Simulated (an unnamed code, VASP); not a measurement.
## Cross-check of BaH2 (rutile type (invented)) between VASP and the unnamed code

Wanted: the spread between two codes on one cell, functional and k mesh. The cell is generated by rule, not measured, and may not be a known phase. The two relaxations start from unlike cells of this crystal (the structure described is the unnamed code's start), so only their ends are compared.

Calculated with the unnamed code; plane waves, with VASP 6.6.1 beside it; LDA.

## Step 1: The structure

It takes space group P4_2/mnm (No. 136, tetragonal). The conventional cell has a = 5.677 Å, b = 5.677 Å, c = 4.335 Å, α = 90.00°, β = 90.00°, γ = 90.00°. Nearest to Ba lie 6 H at 2.57 to 2.60 Å. Nearest to H lie 3 Ba at 2.57 to 2.60 Å. Farther neighbours are not listed.

As a file:

```
Ba H
1.0
     5.67683    0.00000    0.00000
     0.00000    5.67683    0.00000
     0.00000    0.00000    4.33492
Ba H
2 4
Direct
  0.00000 0.00000 0.00000
  0.50000 0.50000 0.50000
  0.32025 0.32025 0.00000
  0.67975 0.67975 0.00000
  0.82025 0.17975 0.50000
  0.17975 0.82025 0.50000
```

## Step 2: VASP: relaxation of cell and atoms, LDA, pair 1

The relaxed volume is the usual yardstick between codes: in a stiff, nearly cubic crystal its relative difference is about their pressure difference at one cell divided by the bulk modulus.

Lines of VASP's logs that name or quote its potential files are left out.

The input, INCAR:

```
SYSTEM = BaH2
PREC = Accurate
ENCUT = 500
EDIFF = 1E-07
NELM = 120
ISMEAR = 0
SIGMA = 0.02
LREAL = .FALSE.
ALGO = Normal
GGA = PW92
NBANDS = 18
LORBIT = 11
LWAVE = .FALSE.
LCHARG = .FALSE.
ISIF = 3
IBRION = 2
NSW = 80
EDIFFG = -0.005
LASPH = .TRUE.
GGA_COMPAT = .FALSE.
NELMIN = 4
EFERMI = MIDGAP
KPAR = 2
```

The input, POSCAR:

```
BaH2
1.0
    5.6964453131      0.0000000000      0.0000000000
    0.0000000000      5.6964453131      0.0000000000
    0.0000000000      0.0000000000      4.3588298347
Ba H
2 4
Direct
    0.0000000000      0.9999999119      0.0000000000
    0.5000000000      0.4999999119      0.5000000000
    0.3201894864      0.3201893983      0.0000000000
    0.6798105137      0.6798104256      0.0000000000
    0.8201894863      0.1798104256      0.5000000000
    0.1798105136      0.8201893982      0.5000000000
```

The input, KPOINTS:

```
Automatic mesh
0
Gamma
6 6 6
0 0 0
```

PAW data sets: Ba_sv and H (LDA family, release 64).

Run with:

```console
$ mpirun -np 2 vasp_std
```

Numbers of over 12 decimals in the logs are rounded to 6 here.

The log of the run:

```text
[banner, memory and clock lines left out]
running    2 mpi-ranks, on    1 nodes
 distrk:  each k-point on    1 cores,    2 groups
 distr:  one band on    1 cores,    1 groups

 POSCAR found type information on POSCAR BaH
 POSCAR found :  2 types and       6 ions
|                                                                             |
|               ----> ADVICE to this user running VASP <----                  |
|                                                                             |
|     You enforced a specific xc type in the INCAR file but a different       |
|     [... a line on the potential file left out ...]
|     I HOPE YOU KNOW WHAT YOU ARE DOING!                                     |
|                                                                             |

 LDA part: xc-table for (Slater(with rela. corr.)+PW92), standard interpolation
 POSCAR, INCAR and KPOINTS ok, starting setup
 FFT: planning ... GRIDC
 FFT: planning ... GRID_SOFT
 FFT: planning ... GRID
 WAVECAR not read
 entering main loop
       N       E                     dE             d eps       ncg     rms          rms(c)
DAV:   1     0.142754532980E+03    0.14275E+03   -0.98620E+03  1440   0.108E+03
DAV:   2    -0.116046889443E+02   -0.15436E+03   -0.15078E+03  2154   0.196E+02
DAV:   3    -0.221808193788E+02   -0.10576E+02   -0.10559E+02  1744   0.601E+01
DAV:   4    -0.225666687925E+02   -0.38585E+00   -0.38573E+00  2358   0.857E+00
DAV:   5    -0.225701101515E+02   -0.34414E-02   -0.34412E-02  1900   0.940E-01    0.809E+00
DAV:   6    -0.207070496368E+02    0.18631E+01   -0.22625E+00  1594   0.496E+00    0.414E+00
DAV:   7    -0.202163084855E+02    0.49074E+00   -0.22940E+00  1602   0.476E+00    0.104E+00
DAV:   8    -0.202316068684E+02   -0.15298E-01   -0.16701E-01  1684   0.158E+00    0.313E-01
DAV:   9    -0.202296982185E+02    0.19086E-02   -0.31969E-02  1664   0.572E-01    0.185E-01
DAV:  10    -0.202294740226E+02    0.22420E-03   -0.36954E-03  1714   0.208E-01    0.400E-02
DAV:  11    -0.202295087111E+02   -0.34689E-04   -0.16682E-04  2186   0.556E-02    0.165E-02
DAV:  12    -0.202295087093E+02    0.18340E-08   -0.11447E-05  1778   0.132E-02    0.231E-03
DAV:  13    -0.202295086140E+02    0.95265E-07   -0.97728E-07  1416   0.366E-03
   1 F= -.20229509E+02 E0= -.20229509E+02  d E =-.202295E+02
 curvature:   0.00 expect dE= 0.000E+00 dE for cont linesearch  0.000E+00
 trial: gam= 0.00000 g(F)=  0.196E-06 g(S)=  0.171E-04 ort = 0.000E+00 (trialstep = 0.100E+01)
 search vector abs. value=  0.173E-04
 bond charge predicted
       N       E                     dE             d eps       ncg     rms          rms(c)
DAV:   1    -0.202295454162E+02   -0.36707E-04   -0.10377E-03  1504   0.198E-01    0.199E-02
DAV:   2    -0.202295300836E+02    0.15333E-04   -0.33157E-05  1788   0.350E-02    0.109E-02
DAV:   3    -0.202295233534E+02    0.67302E-05   -0.27655E-05  1628   0.315E-02    0.256E-03
DAV:   4    -0.202295235073E+02   -0.15396E-06   -0.16861E-06  2158   0.613E-03    0.193E-03
DAV:   5    -0.202295235393E+02   -0.31947E-07   -0.58284E-08   944   0.143E-03
   2 F= -.20229524E+02 E0= -.20229524E+02  d E =-.149252E-04
 trial-energy change:   -0.000015  1 .order   -0.000015   -0.000017   -0.000013
 step:   3.9275(harm=  3.9275)  dis= 0.00014  next Energy=   -20.229543 (dE=-0.339E-04)
 reached required accuracy - stopping structural energy minimisation
```

Parts of OUTCAR (step 2):

```text
ion  position               nearest neighbor table
   1  0.000  1.000  0.000-   4 2.58   3 2.58   6 2.62   6 2.62   5 2.62   5 2.62   2 4.58   2 4.58
                             2 4.58   2 4.58   2 4.58   2 4.58   2 4.58   2 4.58
   2  0.500  0.500  0.500-   5 2.58   6 2.58   3 2.62   3 2.62   4 2.62   4 2.62   1 4.58   1 4.58
                             1 4.58   1 4.58   1 4.58   1 4.58   1 4.58   1 4.58
   3  0.320  0.320  0.000-   1 2.58   2 2.62   2 2.62
   4  0.680  0.680  0.000-   1 2.58   2 2.62   2 2.62
   5  0.820  0.180  0.500-   2 2.58   1 2.62   1 2.62
   6  0.180  0.820  0.500-   2 2.58   1 2.62   1 2.62

  LATTYP: Found a simple tetragonal cell.
 ALAT       =     5.6964453131
 C/A-ratio  =     0.7651841798

 Subroutine GETGRP returns: Found 16 space group operations
 (whereof  8 operations were pure point group operations)

The static configuration has the point symmetry D_2h.
 The point group associated with its full space group is D_4h.

 Found     40 irreducible k-points:

   k-points           NKPTS =     40   k-points in BZ     NKDIM =     40   number of bands    NBANDS=     18

   dimension x,y,z NGX =    42 NGY =   42 NGZ =   32
   dimension x,y,z NGXF=    84 NGYF=   84 NGZF=   64

   ENCUT  =  500.0 eV  36.75 Ry    6.06 a.u.  10.39 10.39  7.95*2*pi/ulx,y,z

   NELECT =      24.0000    total number of electrons

 k-points in reciprocal lattice and weights: Automatic mesh
   0.00000000  0.00000000  0.00000000       0.005
   0.16666667  0.00000000  0.00000000       0.019
   0.33333333  0.00000000  0.00000000       0.019
   0.50000000  0.00000000  0.00000000       0.009
   0.16666667  0.16666667  0.00000000       0.019
   0.33333333  0.16666667  0.00000000       0.037
   0.50000000  0.16666667  0.00000000       0.019
   0.33333333  0.33333333  0.00000000       0.019
   0.50000000  0.33333333  0.00000000       0.019
[...]
0.50000000  0.33333333  0.50000000       0.019
   0.50000000  0.50000000  0.50000000       0.005

 average (electrostatic) potential at core
       1 -38.6076       2 -38.6076       3 -33.9337       4 -33.9337       5 -33.9337
       6 -33.9337

 E-fermi :   0.1017

 k-point     1 :       0.0000    0.0000    0.0000
  band No.  band energies     occupation
    ...
      8     -12.1927      2.00000
      9      -3.7660      2.00000
     10      -2.6057      2.00000
     11      -0.5537      2.00000
     12      -0.5537      2.00000
     13       0.7572      0.00000
     14       1.7439      0.00000
     15       2.7005      0.00000
     16       3.6980      0.00000
     17       3.6980      0.00000
    ...

 k-point     2 :       0.1667    0.0000    0.0000
  band No.  band energies     occupation
    ...
      8     -12.2011      2.00000
      9      -3.6111      2.00000
     10      -2.5397      2.00000
     11      -0.8716      2.00000
     12      -0.7419      2.00000
     13       1.0122      0.00000
     14       1.9802      0.00000
     15       2.6733      0.00000
     16       3.7145      0.00000
     17       3.7864      0.00000
    ...

 k-point     3 :       0.3333    0.0000    0.0000
  band No.  band energies     occupation
    ...
      8     -12.2241      2.00000
      9      -3.1890      2.00000
     10      -2.4172      2.00000
     11      -1.4198      2.00000
     12      -1.1574      2.00000
     13       1.5188      0.00000
     14       2.4453      0.00000
     15       2.5758      0.00000
     16       3.8015      0.00000
     17       4.0226      0.00000
    ...

  Total        0.0207605      0.0207605     -0.0172208      0.0000000      0.0000000      0.0000000
  in kB        0.2350824      0.2350824     -0.1950000      0.0000000      0.0000000      0.0000000
  external PRESSURE =       0.0917216 kB  Pullay stress =       0.0000000 kB

  energy-cutoff  :      500.00
  volume of cell :      141.49
      direct lattice vectors                 reciprocal lattice vectors
     5.697829109  0.000000000  0.000000000     0.175505439  0.000000000  0.000000000
     0.000000000  5.697829109  0.000000000    -0.000000000  0.175505439  0.000000000
     0.000000000  0.000000000  4.358225306     0.000000000  0.000000000  0.229451194

 POSITION                                       TOTAL-FORCE (eV/Angst)
 -----------------------------------------------------------------------------------
      5.69783      5.69783      0.00000         0.000000      0.000000      0.000000
      2.84891      2.84891      2.17911         0.000000      0.000000      0.000000
      1.82435      1.82435      0.00000        -0.001439     -0.001439      0.000000
      3.87348      3.87348      0.00000         0.001439      0.001439      0.000000
      4.67327      1.02456      2.17911        -0.001439      0.001439      0.000000
      1.02456      4.67326      2.17911         0.001439     -0.001439      0.000000
 -----------------------------------------------------------------------------------
    total drift:                                0.000231      0.000351     -0.000000

  FREE ENERGIE OF THE ION-ELECTRON SYSTEM (eV)
  ---------------------------------------------------
  free  energy   TOTEN  =       -20.2295235393 eV

  energy  without entropy=      -20.2295235393  energy(sigma->0) =      -20.22952354

 reached required accuracy - stopping structural energy minimisation

 total charge
# of ion       s       p       d       tot
------------------------------------------
    1        2.020   5.609   0.260   7.888
    2        2.020   5.609   0.260   7.888
    3        0.504   0.001   0.000   0.505
    4        0.504   0.001   0.000   0.505
    5        0.504   0.001   0.000   0.505
    6        0.504   0.001   0.000   0.505
--------------------------------------------------
tot          6.056  11.222   0.519  17.797

[... 3 further parts left out ...]
```

CONTCAR:

```
BaH2
   1.00000000000000
     5.6978291087160384    0.0000000000000000    0.0000000000000000
     0.0000000000000000    5.6978291087160384    0.0000000000000000
     0.0000000000000000    0.0000000000000000    4.3582253060699960
  Ba              H
     2     4
Direct
     1.0000000000000000    0.9999999118999980    0.0000000000000000
     0.5000000000000000    0.4999999118999980    0.5000000000000000
     0.3201834436220463    0.3201833555220514    0.0000000000000000
     0.6798165564779485    0.6798164683779536    0.0000000000000000
     0.8201834435220515    0.1798164683779536    0.5000000000000000
     0.1798165563779538    0.8201833554220496    0.5000000000000000
```

Harder data sets than Ba_sv exist (the GW ones), and pressures, volumes and forces can shift noticeably with them. The run keeps the 16 symmetry operations of its start, so it cannot find a distortion of lower symmetry.

## Step 3: unnamed code: relaxation of cell and atoms, LDA, pair 1

The unnamed code runs on its default PAW (the set named soft_2) files.

Its own start cell and the same functional (in two slightly different forms), mesh and smearing now go to the unnamed code, which takes its cutoff from its data sets.

The input, input.yaml:

```yaml
crystal:
  lattice:
    - [5.6768286777, 0.0, 0.0]
    - [0.0, 5.6768286777, 0.0]
    - [0.0, 0.0, 4.3349185381]
  atoms:
    - { symbol: Ba, position: [0.0, 0.0, 0.0] }
    - { symbol: Ba, position: [0.5, 0.5, 0.5] }
    - { symbol: H, position: [0.3202498624, 0.3202498624, 0.0] }
    - { symbol: H, position: [0.6797501376, 0.6797501376, 0.0] }
    - { symbol: H, position: [0.8202498624, 0.1797501376, 0.5] }
    - { symbol: H, position: [0.1797501376, 0.8202498624, 0.5] }
kpoints:
  mp_grid: { grid: [6, 6, 6] }
hamiltonian:
  xc: lda
scf:
  occupations: { method: gaussian, width: 0.02 }
output:
  forces: true
  stress: true
  eigenvalues: true
relax:
  adjacent_minimum: "off"
  f_tol: 0.005
  max_steps: 80
  cell: { stress_tol: 0.05 }
```

Run with:

```console
$ dft run input.yaml --threads 4 --pin off --max-ram 9216MiB --backend cpu --events-out ev --progress --plain --runs-dir out
```

The log of the run:

```text
Engine: dft, x86_64-unknown-linux-gnu
Pseudopotentials: kind: paw
Pseudopotential: Ba, paw, valence charge 10, recommended cutoff 420 eV (normal), Ba.paw
Pseudopotential: H, paw, valence charge 1, recommended cutoff 420 eV (normal), H.paw
Functional definition: SPW92
  exchange = slater_x
  correlation = pw_c
Crystal: 6 atoms, lattice volume = 139.699 Å³
Basis set: ecut = 420 eV, 2739 PW (Γ)
Bands: 18, of which v1, the nominal top of the filled ones, is band 12 counted from 1 (11 counted from 0)
Symmetry: 16 space group operations
Space group: P42/mnm (ITA 136), of the structure as read, at distance tolerance 5.2e-5 Å
k-points: 40 of 216
Non-local potential: Ba, projectors of the file, l = 0: 3, l = 1: 2, l = 2: 2, l = 3: 2
Non-local potential: H, projectors of the file, l = 0: 2, l = 1: 1
PAW form: soft (Blöchl's): semilocal exchange-correlation on the pseudo side does not see the compensation charge
PAW frozen core: Ba, regenerated for the run's functional, and the local potential with it (the file was generated under x = pbe(κ = 0.804, μ = 0.219515), c = pbe(β = 0.066725))
PAW one-centre angular grid: Ba, 194 points (default); XC on 64 Gauss nodes
PAW one-centre angular grid: H, 110 points (default); XC on 64 Gauss nodes
Initial density: superposition of atomic densities (neutral atoms: chi_scale 0, normalization atom), corrected by the library's trained network
Initial wavefunctions: pseudopotential atomic-orbital guess
Functional: x = slater, c = lda
SCF iter   1: F=—  HF=-11623.581264 eV  |F-HF|=—  |Δ(HF+E_count)|=         —  Δρ=7.29e-3  dr2=6.52e-2  ethr=1.77e-3  ⟨swp⟩=9.0  Hψ=5027  notcnv=0
preconditioner: auto → Resta (q_TF=auto, 2.034 Å⁻¹)  ε∞=2.5  [insulator: Δε(μ)=1.245 eV  Ē_g=11.319 eV  σ=0.020 eV  W_gap=1.00  n_scr=18 (ndim 8)  ℏωp=14.0 eV  f_vac=0.000  D(μ)=0.00/eV (n_scr^D=0)  ε∞_Penn≈2.5]
SCF iter   2: F=—  HF=-11623.561018 eV  |F-HF|=—  |Δ(HF+E_count)|=   2.02e-2  Δρ=2.69e-3  dr2=9.19e-3  ethr=2.72e-4  ⟨swp⟩=2.0  Hψ=1315  notcnv=0  defer=61
SCF iter   3: F=—  HF=-11623.558311 eV  |F-HF|=—  |Δ(HF+E_count)|=   2.71e-3  Δρ=3.15e-4  dr2=1.50e-4  ethr=3.83e-5  ⟨swp⟩=2.1  Hψ=990  notcnv=0  defer=67
SCF iter   4: F=—  HF=-11623.558343 eV  |F-HF|=—  |Δ(HF+E_count)|=   3.20e-5  Δρ=5.36e-5  dr2=3.58e-6  ethr=6.23e-7  ⟨swp⟩=2.0  Hψ=1066  notcnv=0  defer=67
SCF iter   5: F=—  HF=-11623.558344 eV  |F-HF|=—  |Δ(HF+E_count)|=   1.03e-6  Δρ=1.62e-5  dr2=2.65e-7  ethr=1.49e-8  ⟨swp⟩=2.1  Hψ=1134  notcnv=0  defer=67
SCF iter   6: F=-11623.558344 eV  HF=-11623.558344 eV  |F-HF|=5.28e-9  |Δ(HF+E_count)|=   1.29e-7  Δρ=1.85e-6  dr2=7.08e-9  ethr=4.17e-10  ⟨swp⟩=9.3  Hψ=3589  notcnv=0
SCF 1 converged in 6 iterations: F = -11623.558344 eV  dr2 = 7.08e-9
  greatest PAW one-centre occupation: 0.957 electrons in one spin orbital (limit 2), on the Ba atom at site 1 (counted from 0), in its partial waves of l = 0
relax step   1: F+E_penalty+E_count = -11623.55834446 eV  Δ(F+E_penalty+E_count) = +0.000e0 eV  max|allowed force component| = 1.730e-3 eV/Å  Δτ_max = 0.0000 Å  P = -0.018 GPa  Ω = 139.699 Å³  (6 SCF iters, dr2 threshold 1.00e-7 eV, accepted)
Initial density: handed on by an earlier stage of this run
Initial wavefunctions: pseudopotential atomic-orbital guess (no wavefunctions were taken with the density)
iter 1 solved again at ethr=5.82e-8 eV; its pass at ethr=3.10e-3 eV (dr2=1.40e-5 eV) is discarded
SCF iter   1: F=—  HF=-11623.558344 eV  |F-HF|=—  |Δ(HF+E_count)|=         —  Δρ=1.96e-6  dr2=7.52e-9  ethr=5.82e-8  ⟨swp⟩=3.1  Hψ=7168  notcnv=0
preconditioner: auto → Resta (q_TF=auto, 2.034 Å⁻¹)  ε∞=2.5  [insulator: Δε(μ)=1.372 eV  Ē_g=11.329 eV  σ=0.020 eV  W_gap=1.00  n_scr=18 (ndim 8)  ℏωp=14.0 eV  f_vac=0.000  D(μ)=0.00/eV (n_scr^D=0)  ε∞_Penn≈2.5]
SCF iter   2: F=—  HF=-11623.558344 eV  |F-HF|=—  |Δ(HF+E_count)|=   1.59e-7  Δρ=1.12e-6  dr2=2.97e-9  ethr=3.14e-11  ⟨swp⟩=2.7  Hψ=1273  notcnv=0
SCF iter   3: F=—  HF=-11623.558344 eV  |F-HF|=—  |Δ(HF+E_count)|=   2.50e-9  Δρ=3.14e-7  dr2=1.66e-10  ethr=1.24e-11  ⟨swp⟩=2.0  Hψ=821  notcnv=0
SCF iter   4: F=-11623.558344 eV  HF=-11623.558344 eV  |F-HF|=3.64e-12  |Δ(HF+E_count)|=  7.28e-12  Δρ=1.26e-7  dr2=1.90e-11  ethr=1.00e-12  ⟨swp⟩=4.8  Hψ=2642  notcnv=0
SCF 2 converged in 4 iterations: F = -11623.558344 eV  dr2 = 1.90e-11
relax step   2: F+E_penalty+E_count = -11623.55834446 eV  Δ(F+E_penalty+E_count) = -4.075e-10 eV  max|allowed force component| = 1.730e-3 eV/Å  Δτ_max = 0.0000 Å  P = -0.018 GPa  Ω = 139.699 Å³  stress off target by 3.39e-2 GPa  SCF on the basis re-selected at this cell (its energy is not comparable with the rows above)  (4 SCF iters)
basis re-selected at this cell: Δ(F+E_penalty+E_count) = -4.075e-10 eV, ΔP = +0.000 GPa vs the last step (what re-selecting the basis moved, of the pressure what is left beyond the Pulay correction that the steps carried, after the strain that the cell walked since its last selection, with what the two solves' SCF thresholds leave and, on support functions, any second-order correction that the steps lacked; it is no  [...]
SCF converged after 4 iterations
Free energy (F): -11623.558344 eV
Harris-Foulkes:  -11623.558344 eV  (|F-HF|=3.64e-12)
Internal energy: -11623.558344 eV  (E = F + TS)
E sigma→0 (E₀):  -11623.558344 eV
Fermi energy:    3.923477 eV
--- Per-component energies (eV) ---
  E_band       = -181.456458
  E_kinetic    = 388.948561
  E_local      = -824.370211  (includes V_loc(G=0)·N_el)
  E_nonlocal   = 125.092111
  E_hartree    = 262.270629
  E_xc         = -367.982509
  E_vxc        = -316.270449  (∫ρ·V_xc dr)
  E_paw        = -10116.989402  (= ΣΔE_a)
  E_vpaw       = -79.393280  (= ΣTr[D̂ρ^β])
  E_aug_tail   = -0.004357  (compensation charges beyond the density's cutoff)
  E_ewald      = -1091.088198
  E_core_change = 0.565031  (= ΣΔE_core)
  E_smearing   = -0.000000  (= −TS)
  E_closure    = 0.000000  (closes the sum)
  Σ components = -11623.558344   (vs F -11623.558344, Δ=0.00e0)
--- Forces (eV/Å), atoms counted from 1 ---
  atom   1  Ba     0.00000000    -0.00000000     0.00000000
  atom   2  Ba     0.00000000     0.00000000     0.00000000
  atom   3  H     -0.00172962    -0.00172962     0.00000000
  atom   4  H      0.00172962     0.00172962     0.00000000
  atom   5  H     -0.00172962     0.00172962     0.00000000
  atom   6  H      0.00172962    -0.00172962     0.00000000
  max |Σ_I F_I| component: 2.17e-19 eV/Å
--- Stress (GPa, compression-positive) ---
       -0.033860       0.000000       0.000000
        0.000000      -0.033860       0.000000
        0.000000       0.000000       0.014687
  P = ⅓ Tr σ = -0.0177 GPa (-0.177 kbar)
--- Band table (eV; the first three rows and the last of 40) ---
  k-point 0: bands = [... 8 lower, 0.0712, 1.2331, 3.2373, 3.2373, 4.6094, 5.6211, 6.5798, 7.6145, ... 2 higher]
  k-point 1: bands = [... 8 lower, 0.4195, 1.5130, 2.9082, 2.9082, 4.8046, 5.8932, 6.9243, 7.2097, ... 2 higher]
  k-point 2: bands = [... 8 lower, 1.2284, 1.9981, 2.3720, 2.3720, 5.3810, 6.3694, 6.5485, 6.5485, ... 2 higher]
  k-point 39: bands = [... 8 lower, 1.8952, 1.8952, 2.3318, 2.3318, 5.4387, 5.4387, 7.1437, 7.1437, ... 2 higher]
--- Relaxed structure (1 steps of the walk, 1 accepted, 1 SCFs on fresh bases) ---
  F+E_penalty+E_count = -11623.55834446 eV   max|allowed force component| = 1.730e-3 eV/Å   (the final SCF, on the basis selected at the relaxed cell)
  cell:  # Å, volume = 139.6987 Å³
    - [5.6768286777, 0.0, 0.0]
    - [0.0, 5.6768286777, 0.0]
    - [0.0, 0.0, 4.3349185381]
  atoms:
    - { symbol: Ba, position: [0.0, 0.0, 0.0] }
    - { symbol: Ba, position: [0.5, 0.5, 0.5] }
    - { symbol: H, position: [0.3202498624, 0.3202498624, 0.0] }
    - { symbol: H, position: [0.6797501376, 0.6797501376, 0.0] }
    - { symbol: H, position: [0.8202498624, 0.179750, 0.5] }
    - { symbol: H, position: [0.179750, 0.8202498624, 0.5] }
```

The job ended after 3.2 s (4 threads of Intel Xeon Platinum 8259CL at 2.50GHz (Skylake/Cascade Lake), shared host; peak memory 0.52 GiB).

## Step 4: Differences

Known differences besides the potentials themselves: the cutoff is 420 eV in the unnamed code and 500 eV in VASP; VASP's log shows a relativistic correction to its local exchange, the unnamed code's none; the unnamed code adds a Pulay correction to the stress that steers its cell, VASP none. Total energies have different zeros and are not compared.

The two programs side by side:

| quantity | unnamed code | VASP | difference |
| --- | --- | --- | --- |
| volume (Å³) | 139.70 | 141.49 | -1.27 % |
| edge a after relaxation, in the typed setting (Å) | 5.677 | 5.698 | -0.37 % |
| edge c after relaxation, in the typed setting (Å) | 4.335 | 4.358 | -0.53 % |

(Part 1 of 2 ends here.)

[Lines on the potential files, build, host, timing and source positions are cut from VASP's logs without a mark.]

[Logs are printed without paths, hosts, clocks, repeated set-up lines and the standing remarks that a program may print on its own settings, such as how far it seeks lower states.]

[Hosts, paths, dates, database ids (printed as entryN), source tags and the programs' standing remarks are cut or masked in the printed files.]

[VASP runs that did not converge can be left out without a line of their own.]
